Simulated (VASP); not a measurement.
Here is the system:

```
CELL_PARAMETERS angstrom
      0.00000     2.15482     2.15482
      2.15482     0.00000     2.15482
      2.15482     2.15482     0.00000
ATOMIC_POSITIONS crystal
  Be 0.25000 0.25000 0.25000
  Be 0.75000 0.75000 0.75000
  C  0.00000 0.00000 0.00000
```

These are MS2 meta-GGA, VASP's PBE PAW potentials (set 64) (plane waves; VASP) values and carry that method's errors. Run with 520 eV cut-off, 10×10×10 Γ-centred mesh, tetrahedra with Blöchl corrections, potentials Be C.

Give the energies of bands 2 to 7 at the high-symmetry points, in eV from the valence-band maximum.

```csv
band,Γ,X,U,L,W
2,0.00,-7.00,-7.02,-8.97,-6.38
3,0.00,-4.86,-6.49,-1.89,-6.09
4,0.00,-4.86,-4.10,-1.89,-6.09
5,4.70,1.43,3.68,5.56,6.12
6,4.70,6.32,8.98,5.56,8.97
7,4.70,14.49,12.57,7.83,10.29
```

The gap is indirect, 1.43 eV, from the valence maximum at Γ to the conduction minimum at X.

The compound is Be2C in the antifluorite structure. It was relaxed first.
